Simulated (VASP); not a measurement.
# HfAu in VASP: notebook

Runs on HfAu. Level: PBE. Tasks: single point.

Everything below comes from runs of VASP 6.6.1. Logs are shortened: lines on timing, memory, paths and dates and some standing lists are left out, and cuts for length are marked.

### 1 The cell of the first run

The cell holds a sheet with vacuum, 2 atoms: a = 4.555 Å, b = 4.555 Å, c = 23.800 Å, α = 90.00°, β = 90.00°, γ = 120.00°.

The cell was built by a generator and needn't be a form met in nature.

### 2 Single point, PBE (species swapped into a sheet of the BeSi type)

INCAR reads:

```
PREC = Accurate
ENCUT = 520
EDIFF = 1E-7
ISMEAR = 0
SIGMA = 0.1
LREAL = False
LASPH = True
NELM = 100
ALGO = Fast
ISIF = 2
LWAVE = False
LCHARG = True
LDIPOL = True
IDIPOL = 3
DIPOL = 0.5 0.5 0.294
GGA = PE
LELF = True
LVHAR = True
LVACPOTAV = True
NBANDS = 18
```

KPOINTS reads:

```
Automatic mesh
0
Gamma
  15 15 1
```

POSCAR reads:

```
HfAu
1.0
    4.5546163377     -0.0000000022      0.0000000000
   -2.2773081670      3.9444134541      0.0000000000
    0.0000000000      0.0000000000     23.8000000000
Hf Au
1 1
Direct
    0.0000000000      0.0000000000      0.2941176471
    0.6666666667      0.3333333333      0.2941176471
```

Potentials or basis: VASP PAW PBE potentials, release 64 (Hf_pv, Au).

Launch:

```
cat potpaw_PBE.64/Hf_pv/POTCAR potpaw_PBE.64/Au/POTCAR > POTCAR
mpirun -np 1 vasp_std > vasp.out
```

OUTCAR:

```text
PREC = Accurate
   ENCUT = 520
   EDIFF = 1E-7
   ISMEAR = 0
   LREAL = False
   LASPH = True
   NELM = 100
   ISIF = 2
   GGA = PE

 ion  position               nearest neighbor table
   1  0.000  0.000  0.294-   2 2.63   2 2.63   2 2.63
   2  0.667  0.333  0.294-   1 2.63   1 2.63   1 2.63

  LATTYP: Found a hexagonal cell.
 ALAT       =     4.5546163377
 C/A-ratio  =     5.2254675774

  Lattice vectors:

 A1 = (   4.5546163377,  -0.0000000022,   0.0000000000)
 A2 = (  -2.2773081670,   3.9444134541,   0.0000000000)
 A3 = (   0.0000000000,   0.0000000000,  23.8000000000)

Analysis of symmetry for initial positions (statically):
=====================================================================
 Subroutine PRICEL returns:
 Original cell was already a primitive cell.

 Routine SETGRP: Setting up the symmetry group for a
 hexagonal supercell.

 Subroutine GETGRP returns: Found 12 space group operations
 (whereof  6 operations were pure point group operations)
 out of a pool of 24 trial point group operations.

The static configuration has the point symmetry C_3v.
 The point group associated with its full space group is D_3h.

Analysis of symmetry for dynamics (positions and initial velocities):
=====================================================================
 Subroutine PRICEL returns:
 Original cell was already a primitive cell.

 Routine SETGRP: Setting up the symmetry group for a
 hexagonal supercell.

 Subroutine GETGRP returns: Found 12 space group operations
 (whereof  6 operations were pure point group operations)
 out of a pool of 24 trial point group operations.

The dynamic configuration has the point symmetry C_3v.
 The point group associated with its full space group is D_3h.

 Subroutine INISYM returns: Found 12 space group operations
 (whereof  6 operations are pure point group operations),
 and found     1 'primitive' translations

----------------------------------------------------------------------------------------

                                     Primitive cell

  volume of cell :     427.5739

  direct lattice vectors                    reciprocal lattice vectors
     4.554616338 -0.000000002  0.000000000     0.219557461  0.126761559  0.000000000
    -2.277308167  3.944413454  0.000000000     0.000000000  0.253523119  0.000000000
[... 91 lines left out ...]
   ISIF   =      2    stress and relaxation
   ISYM   =      2    0-nonsym 1-usesym 2-fastsym
   POTIM  = 0.5000    time-step for ionic-motion
   TEBEG  =    0.0;   TEEND  =   0.0 temperature during run
   PSTRESS=    0.0 pullay stress
   NELECT =      21.0000    total number of electrons
   NUPDOWN=      -1.0000    fix difference up-down
   EMIN   =  10.00;   EMAX   =-10.00  energy-range for DOS
   EFERMI =   0.00;   METHOD = LEGACY
   ISMEAR =     0;   SIGMA  =   0.10  broadening in eV -4-tet -1-fermi 0-gaus
   EFERMI_NEDOS =   21; number of points for ismear=-14 and -15
   IALGO  =     68    algorithm
   IMIX   =      4    mixing-type and parameters
     AMIX     =   0.40;   BMIX     =  1.00
     AMIX_MAG =   1.60;   BMIX_MAG =  1.00
  volume/ion in A,a.u.               =     213.79      1442.71
  Fermi-wavevector in a.u.,A,eV,Ry     =   0.599530  1.132947  4.890425  0.359436
  Thomas-Fermi vector in A             =   1.651047
   LORBIT       =      0    0 simple, 1 ext, 2 COOP (PROOUT), +10 PAW based schemes
   GGA     = PE    functional components
   LHFCALC =     F    Hartree Fock is set to
   AEXX    =    0.0000 exact exchange contribution
   IVDW    =     0    specifies the selected vdW correction
   LEPSILON=     F    determine dielectric tensor
   LRPA    =     F    only Hartree local field effects (RPA)
 non-spin polarized calculation
 RMM-DIIS sequential band-by-band and
 Gauss-broadening in eV      SIGMA  =   0.10
  energy-cutoff  :      520.00
  volume of cell :      427.57
 maximum number of plane-waves:     11627
 NGX is ok and might be reduce to    36
   NGX = 17   NGY = 17   NGZ = 89

 dipolmoment           0.000000      0.000000      0.000000 electrons x Angstroem

 number of electron      21.0000001 magnetization

 dipolmoment           0.000000      0.000000     -0.000000 electrons x Angstroem

 Free energy of the ion-electron system (eV)
  ---------------------------------------------------
  ext. energy  EPLUGINS =         0.00000000
  ---------------------------------------------------
  free energy    TOTEN  =       -10.17280947 eV

  energy without entropy =      -10.12885320  energy(sigma->0) =      -10.15083133

 E-fermi :  -2.8756     XC(G=0):  -1.8962

 val. band max:       -2.8819429836   @ k =   0.2000   0.2000   0.0000
 cond. band min:      -2.8638676203   @ k =   0.2667   0.0667   0.0000
 fundamental gap:      0.0180753633
 Fermi energy:        -2.8755613444

 k-point     1 :       0.0000    0.0000    0.0000
  band No.  band energies     occupation
      1     -35.2669      2.00000
      2     -34.8291      2.00000
      3     -34.8291      2.00000
      4      -9.0924      2.00000
      5      -7.7900      2.00000
      6      -7.7900      2.00000
[... 481 lines left out ...]
      5      -8.1973      2.00000
      6      -7.6735      2.00000
[... 10 lines left out ...]
     17       0.9234      0.00000
     18       2.5061      0.00000

 [... further k-points ...]

------------------------ aborting loop because EDIFF is reached ----------------------------------------

 vacuum level on the upper side and lower side of the slab       (xc-potential included)        -0.088        -0.088

  FORCE on cell =-STRESS in cart. coord.  units (eV):
  Direction    XX          YY          ZZ          XY          YZ          ZX
  --------------------------------------------------------------------------------------
  -------------------------------------------------------------------------------------
  Total       -0.3048584     -0.3048584     -0.0158022      0.0000000      0.0000000      0.0000000
  in kB       -1.1423457     -1.1423457     -0.0592130      0.0000000      0.0000000      0.0000000
  external PRESSURE =      -0.7813015 kB  Pullay stress =       0.0000000 kB

 VOLUME and BASIS-vectors are now :
 -----------------------------------------------------------------------------
  energy-cutoff  :      520.00
  volume of cell :      427.57
      direct lattice vectors                 reciprocal lattice vectors
     4.554616338 -0.000000002  0.000000000     0.219557461  0.126761559  0.000000000
    -2.277308167  3.944413454  0.000000000     0.000000000  0.253523119  0.000000000
     0.000000000  0.000000000 23.800000000     0.000000000  0.000000000  0.042016807

 POSITION                                       TOTAL-FORCE (eV/Angst)
 -----------------------------------------------------------------------------------
      0.00000      0.00000      7.00000         0.000000     -0.000000     -0.000000
      2.27731      1.31480      7.00000        -0.000000      0.000000      0.000000
 -----------------------------------------------------------------------------------
    total drift:                               -0.000000      0.000000      0.000013

  FREE ENERGIE OF THE ION-ELECTRON SYSTEM (eV)
  ---------------------------------------------------
  free  energy   TOTEN  =       -10.1728094691 eV

  energy  without entropy=      -10.1288531951  energy(sigma->0) =      -10.15083133

 vacuum level on the upper side and lower side of the slab         1.099         1.099
```

OSZICAR:

```text
N       E                     dE             d eps       ncg     rms          rms(c)
DAV:   1     0.879579817104E+02    0.87958E+02   -0.78223E+03  1196   0.763E+02
DAV:   2    -0.256740504370E+01   -0.90525E+02   -0.85398E+02  1296   0.135E+02
DAV:   3    -0.110036692177E+02   -0.84363E+01   -0.83007E+01  1380   0.395E+01
[... 17 lines left out ...]
RMM:  21    -0.101728080520E+02   -0.39826E-05   -0.22323E-07   927   0.104E-03    0.223E-04
RMM:  22    -0.101728088366E+02   -0.78459E-06   -0.44728E-08   641   0.555E-04    0.240E-04
RMM:  23    -0.101728093444E+02   -0.50781E-06   -0.28267E-08   611   0.477E-04    0.105E-04
RMM:  24    -0.101728094461E+02   -0.10176E-06   -0.80954E-09   517   0.390E-04    0.565E-05
RMM:  25    -0.101728094691E+02   -0.23011E-07   -0.31487E-09   473   0.350E-04
   1 F= -.10172809E+02 E0= -.10150831E+02  d E =-.439563E-01
```

stdout:

```text
POSCAR found type information on POSCAR HfAu
 POSCAR found :  2 types and       2 ions
 scaLAPACK will be used
 LDA part: xc-table for (Slater+PW92), standard interpolation
 POSCAR, INCAR and KPOINTS ok, starting setup
 FFT: planning ... GRIDC
 FFT: planning ... GRID_SOFT
 FFT: planning ... GRID
 WAVECAR not read
 entering main loop
```

Run time: 6.4 min. Hardware: 1 thread of Intel Xeon 6975P-C (Granite Rapids), shared host; peak memory 0.66 GiB.

What came out:

```
Free energy                     : -10.1728 eV
Band gap on the k mesh          : none (metal or under the smearing width)
Work function of the upper face : 3.97 eV
Work function of the lower face : 3.97 eV
```

Levels at points of the mesh, in eV from the Fermi level:
```
           k point  band 9  band 10  band 11  band 12  band 13  band 14
(0.00, 0.00, 0.00)   -4.03    -0.11    -0.11     0.43     0.63     1.43
```

Spin-orbit coupling is left out, which matters for the levels of Au, Hf.

### 3 Single point, PBE (species swapped into a sheet of the BeSi type)

INCAR reads:

```
SYSTEM = HfAu
PREC = Accurate ; ENCUT = 520
EDIFF = 1E-6 ; ISMEAR = 0
SIGMA = 0.1 ; LREAL = .False.
LASPH = .True. ; NELM = 100
ALGO = Fast ; ISIF = 2
LWAVE = .False. ; LCHARG = .True.
LDIPOL = .True. ; IDIPOL = 3
DIPOL = 0.5 0.5 0.294 ; GGA = PE
LELF = .True. ; LVHAR = .True.
LVACPOTAV = .True. ; NBANDS = 18
```

KPOINTS reads:

```
regular mesh
0
Gamma
  15 15 1
  0 0 0
```

POSCAR reads:

```
HfAu
1.0
    4.5527686174     -0.0000000022      0.0000000000
   -2.2763843068      3.9428132813      0.0000000000
    0.0000000000      0.0000000000     23.8000000000
Hf Au
1 1
Direct
    0.0000000000      0.0000000000      0.2941176471
    0.6666666667      0.3333333333      0.2941176471
```

Potentials or basis: VASP PAW PBE potentials, release 64 (Hf_pv, Au).

Launch:

```
cat potpaw_PBE.64/Hf_pv/POTCAR potpaw_PBE.64/Au/POTCAR > POTCAR
mpirun -np 1 vasp_std > vasp.out
```

It took 5.9 min on 1 thread of Intel Xeon 6975P-C (Granite Rapids), shared host; peak memory 0.67 GiB.

Results (log left out):

```
Free energy                     : -10.1730 eV
Band gap on the k mesh          : none (metal or under the smearing width)
Work function of the upper face : 3.98 eV
Work function of the lower face : 3.98 eV
```

Levels at points of the mesh, in eV from the Fermi level:
```
           k point  band 9  band 10  band 11  band 12  band 13  band 14
(0.00, 0.00, 0.00)   -4.03    -0.11    -0.11     0.43     0.63     1.43
```

### 4 Single point, PBE (species swapped into a sheet of the BeSi type)

INCAR reads:

```
SYSTEM = HfAu
PREC = Accurate
ENCUT = 520
EDIFF = 1E-7
ISMEAR = 0
SIGMA = 0.1
LREAL = .FALSE.
LASPH = .TRUE.
NELM = 100
ALGO = Normal
ISIF = 2
LWAVE = .FALSE.
LCHARG = .FALSE.
LDIPOL = .TRUE.
IDIPOL = 3
DIPOL = 0.5 0.5 0.294
GGA = PE
NBANDS = 18
```

KPOINTS reads:

```
regular mesh
0
G
  3 3 1
  0 0 0
```

POSCAR reads:

```
HfAu
1.0
    4.5683607267     -0.0000000022      0.0000000000
   -2.2841803614      3.9563164441      0.0000000000
    0.0000000000      0.0000000000     23.8000000000
Hf Au
1 1
Direct
    0.0000000000      0.0000000000      0.2941176471
    0.6666666667      0.3333333333      0.2941176471
```

Launch:

```
cat potpaw_PBE.64/Hf_pv/POTCAR potpaw_PBE.64/Au/POTCAR > POTCAR
mpirun -np 1 vasp_std > vasp.out
```

Wall time 57 s (1 thread of Intel Xeon 6975P-C (Granite Rapids), shared host); peak memory 0.49 GiB.

Results (log left out):

* Free energy: -10.1612 eV
* Band gap on the k mesh: none (metal or under the smearing width)

Levels at points of the mesh, in eV from the Fermi level:
| k point | band 8 | band 9 | band 10 | band 11 | band 12 | band 13 |
| --- | --- | --- | --- | --- | --- | --- |
| (0.00, 0.00, 0.00) | -4.57 | -4.01 | -0.08 | -0.08 | 0.44 | 0.60 |

Caveat: the k mesh is coarse (spacing up to 0.53 Å⁻¹), so the values aren't converged. The run has no spin-orbit coupling, so splittings on Au, Hf are missing.

### 5 Single point, PBE (species swapped into a sheet of the BeSi type)

INCAR reads:

```
PREC = Accurate
ENCUT = 520
EDIFF = 1E-7
ISMEAR = 0
SIGMA = 0.1
LREAL = F
LASPH = T
NELM = 100
ALGO = Fast
ISIF = 2
LWAVE = F
LCHARG = F
LDIPOL = T
IDIPOL = 3
DIPOL = 0.5 0.5 0.500
GGA = PE
NBANDS = 18
```

KPOINTS reads:

```
Automatic mesh
0
Gamma
  3 3 1
```

POSCAR reads:

```
HfAu
1.0
    5.8813375300      0.0000000000      0.0000000000
   -2.9406687600      5.0933882300      0.0000000000
    0.0000000000      0.0000000000     14.0000000000
Hf Au
1 1
Direct
    0.0000000000      0.0000000000      0.5000000000
    0.6666666700      0.3333333300      0.5000000000
```

Launch:

```
cat potpaw_PBE.64/Hf_pv/POTCAR potpaw_PBE.64/Au/POTCAR > POTCAR
mpirun -np 1 vasp_std > vasp.out
```

It took 76 s on 1 thread of Intel Xeon 6975P-C (Granite Rapids), shared host; peak memory 0.54 GiB.

The run converged. Its results:

```yaml
Free_energy: -7.3485 eV
Band_gap_on_the_k_mesh: none (metal or under the smearing width)
```

Levels at points of the mesh, in eV from the Fermi level:
| k point | band 7 | band 8 | band 9 | band 10 | band 11 | band 12 | band 13 | band 14 |
| --- | --- | --- | --- | --- | --- | --- | --- | --- |
| (0.00, 0.00, 0.00) | -2.95 | -2.95 | -2.69 | -0.17 | -0.17 | -0.17 | 0.37 | 0.37 |

Caveat: the k mesh is coarse (spacing up to 0.41 Å⁻¹), so the values aren't converged. The run has no spin-orbit coupling, so splittings on Au, Hf are missing.
